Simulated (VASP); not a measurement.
Output of a VASP run:

File OSZICAR:
```
...
DAV:   7    -0.436444045119E+01    0.10452E-01   -0.22538E-01  1516   0.402E+00    0.380E+00
DAV:   8    -0.436189198953E+01    0.25485E-02   -0.28383E-02  1621   0.257E+00    0.355E-01
DAV:   9    -0.436155558429E+01    0.33641E-03   -0.37849E-03  1686   0.109E+00    0.127E-01
DAV:  10    -0.436155127442E+01    0.43099E-05   -0.28397E-04  1576   0.261E-01    0.556E-02
DAV:  11    -0.436156230724E+01   -0.11033E-04   -0.37088E-05  1646   0.579E-02    0.397E-02
DAV:  12    -0.436157380353E+01   -0.11496E-04   -0.22318E-05  1576   0.466E-02    0.214E-02
DAV:  13    -0.436157297058E+01    0.83295E-06   -0.11788E-05  1689   0.474E-02    0.586E-03
DAV:  14    -0.436157301136E+01   -0.40778E-07   -0.10040E-06   913   0.946E-03
   1 F= 0.15000968E+01 E0= 0.15000470E+01  d E =0.150010E+01
       N       E                     dE             d eps       ncg     rms          rms(c)
DAV:   1    -0.114569627836E+02   -0.70954E+01   -0.15048E+02  1566   0.165E+02    0.259E+01
DAV:   2    -0.350530046444E+01    0.79517E+01   -0.23256E+01  1506   0.722E+01    0.643E+00
DAV:   3    -0.302894476323E+01    0.47636E+00   -0.14767E+00  1656   0.109E+01    0.410E+00
DAV:   4    -0.297735550273E+01    0.51589E-01   -0.89734E-02  1521   0.209E+00    0.287E+00
DAV:   5    -0.296955311926E+01    0.78024E-02   -0.84957E-03  1769   0.138E+00    0.130E+00
DAV:   6    -0.296894401158E+01    0.60911E-03   -0.78585E-03  1621   0.870E-01    0.109E-01
DAV:   7    -0.296891882989E+01    0.25182E-04   -0.53000E-04  1701   0.304E-01    0.990E-02
DAV:   8    -0.296893622937E+01   -0.17399E-04   -0.52797E-05  1656   0.613E-02    0.639E-02
DAV:   9    -0.296894141611E+01   -0.51867E-05   -0.13672E-05  2088   0.546E-02    0.119E-02
DAV:  10    -0.296894217898E+01   -0.76287E-06   -0.27039E-06  1412   0.171E-02
   2 F= 0.17306154E+01 E0= 0.17305659E+01  d E =0.230519E+00
       N       E                     dE             d eps       ncg     rms          rms(c)
DAV:   1    -0.673770457939E+01   -0.37688E+01   -0.57463E+01  1461   0.108E+02    0.176E+01
DAV:   2    -0.439762032615E+01    0.23401E+01   -0.51948E+00  1571   0.382E+01    0.893E+00
DAV:   3    -0.409930700259E+01    0.29831E+00   -0.54183E-01  1601   0.972E+00    0.798E+00
DAV:   4    -0.402597421344E+01    0.73333E-01   -0.98943E-02  1526   0.291E+00    0.202E+00
DAV:   5    -0.402161906739E+01    0.43551E-02   -0.74689E-03  1686   0.123E+00    0.427E-01
DAV:   6    -0.402172392971E+01   -0.10486E-03   -0.22100E-03  1576   0.495E-01    0.149E-01
DAV:   7    -0.402179102183E+01   -0.67092E-04   -0.14930E-04  1721   0.126E-01    0.100E-01
DAV:   8    -0.402179993277E+01   -0.89109E-05   -0.63154E-06  1521   0.219E-02    0.239E-02
DAV:   9    -0.402180179961E+01   -0.18668E-05   -0.46074E-06  1596   0.202E-02    0.140E-02
DAV:  10    -0.402180161256E+01    0.18705E-06   -0.84289E-08   943   0.261E-03
   3 F= 0.13684494E+01 E0= 0.13683938E+01  d E =-.131647E+00
       N       E                     dE             d eps       ncg     rms          rms(c)
DAV:   1    -0.400861252780E+01    0.13189E-01   -0.22711E-02  1476   0.210E+00    0.252E-01
DAV:   2    -0.400759822784E+01    0.10143E-02   -0.22838E-03  1566   0.838E-01    0.122E-01
DAV:   3    -0.400748941534E+01    0.10881E-03   -0.31366E-04  1601   0.217E-01    0.106E-01
DAV:   4    -0.400748351487E+01    0.59005E-05   -0.28395E-05  1541   0.638E-02    0.142E-02
DAV:   5    -0.400748298827E+01    0.52661E-06   -0.84823E-06  1556   0.526E-02
   4 F= 0.13682647E+01 E0= 0.13682090E+01  d E =-.131832E+00
```

**OUTCAR**
```
------------------------ aborting loop because EDIFF is reached ----------------------------------------
  FORCE on cell =-STRESS in cart. coord.  units (eV):
  Direction    XX          YY          ZZ          XY          YZ          ZX
  --------------------------------------------------------------------------------------
  Total        5.3663973      5.3663973      5.3663973      0.0000000      0.0000000      0.0000000
  in kB      199.6521245    199.6521245    199.6521245      0.0000000      0.0000000      0.0000000
  external PRESSURE =      -0.3478755 kB  Pullay stress =     200.0000000 kB
  volume of cell :       43.06
      direct lattice vectors                 reciprocal lattice vectors
    -0.000000000  2.782038635  2.782038635    -0.179724319  0.179724319  0.179724319
     2.782038635  0.000000000  2.782038635     0.179724319 -0.179724319  0.179724319
     2.782038635  2.782038635 -0.000000000     0.179724319  0.179724319 -0.179724319
  FREE ENERGIE OF THE ION-ELECTRON SYSTEM (eV)
  ---------------------------------------------------
  free  energy   TOTEN  =        -4.0074829883 eV

  energy  without entropy=       -4.0076501604  energy(sigma->0) =       -4.00753871
  enthalpy is  TOTEN    =         1.3682647335 eV   P V=        5.3757477218

 reached required accuracy - stopping structural energy minimisation
```
(Selected blocks of OUTCAR.)

POSCAR:
```
HgS
1
    0.0000000000     2.8634568762     2.8634568762
    2.8634568762     0.0000000000     2.8634568762
    2.8634568762     2.8634568762     0.0000000000
Hg S
1 1
Direct
  0.0000000000   0.0000000000   0.0000000000
  0.2500000000   0.2500000000   0.2500000000
```

**Question.** Write an INCAR and KPOINTS that could have produced this output.

**Answer.** This is not unique; one that fits is the input of the run itself, PBE GGA, plane waves, VASP's PBE PAW potentials (set 64).

### INCAR
```
! general
SYSTEM =HgS
PREC   =Accurate
ENCUT  =500
LREAL  =.FALSE.
LASPH  =.TRUE.

! electronic loop
EDIFF  =1E-6
NELM   =100
ALGO   =Normal
LMAXMIX=6

! smearing
ISMEAR =1
SIGMA  =0.1

! functional
GGA    =PE

! ions
IBRION =2
NSW    =40
ISIF   =3
EDIFFG =-0.02
PSTRESS=200

! output
LWAVE  =.FALSE.
LCHARG =.FALSE.
```

**KPOINTS**
```
Automatic mesh
0
Gamma
11 11 11
0 0 0
```

POTCAR, in this order: Hg S (PBE.64 set). Program: vasp_std.

Energy and stress use the plane-wave basis of the starting cell.

The compound is HgS in the zinc blende structure, metacinnabar; cinnabar is the stable form. This run relaxes it under an external pressure of 20 GPa. Symmetry was kept, so distortions that lower it aren't found.
